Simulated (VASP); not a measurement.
Data:

```xyz
8
Lattice="5.4805 0.0000 0.0000 0.0000 2.9582 0.0000 0.0000 0.0000 4.1080" Properties=species:S:1:pos:R:3 pbc="T T T"
Mn     0.9586     0.7396     3.6037
Mn     4.5219     2.2187     0.5043
Mn     1.7817     2.2187     1.5497
Mn     3.6988     0.7396     2.5583
B      0.1855     0.7396     1.5766
B      5.2950     2.2187     2.5314
B      2.5548     2.2187     3.6305
B      2.9257     0.7396     0.4774
```

Method: PBEsol GGA, VASP's PBE PAW potentials (set 64) (plane waves; VASP). Settings: 400 eV cut-off, 3×5×4 Γ-centred mesh, Gaussian smearing of 0.27 eV, potentials Mn_pv B.

At this cut-off the stress carries a Pulay error, which pulls relaxed volumes low. Energy and stress use the plane-wave basis of the starting cell. The run has a spin-polarised start. Other spin orders were not tried in this run.

Task: The ions, cell shape and volume are relaxed. Predict the relaxed structure.

Result: 
```xyz
8
Lattice="5.3535 0.0000 0.0000 0.0000 2.9590 0.0000 0.0000 0.0000 4.0612" Properties=species:S:1:pos:R:3 pbc="T T T"
Mn     0.9438     0.7398     3.5603
Mn     4.4097     2.2193     0.5008
Mn     1.7329     2.2193     1.5297
Mn     3.6206     0.7398     2.5314
B      0.1849     0.7398     1.5553
B      5.1686     2.2193     2.5059
B      2.4919     2.2193     3.5858
B      2.8616     0.7398     0.4753
```
Space group Pnma (62), at a tolerance of 0.03 Å. The cell ends with 6.76 μB, on the sites 1.75 1.75 1.75 1.75 -0.07 -0.07 -0.07 -0.07 μB.

Task: How do energy and volume change from the first to the last step?

Result: The energy (σ→0) changes by -8.5 meV/atom and the volume by -3.4 %, in 7 ionic steps.

The structure comes from a computed database's MnB entry; how it stands against other phases isn't given here. This run relaxes it. Symmetry was kept, so distortions that lower it aren't found. The k-mesh is coarse (spacing up to 0.42 per Å, 2π included), so the numbers may not be converged in it. The run is one of a series of settings (EDIFFG = -0.01, IBRION = 2, ISIF = 3, NSW = 50 against the base run), some of them coarse on purpose.
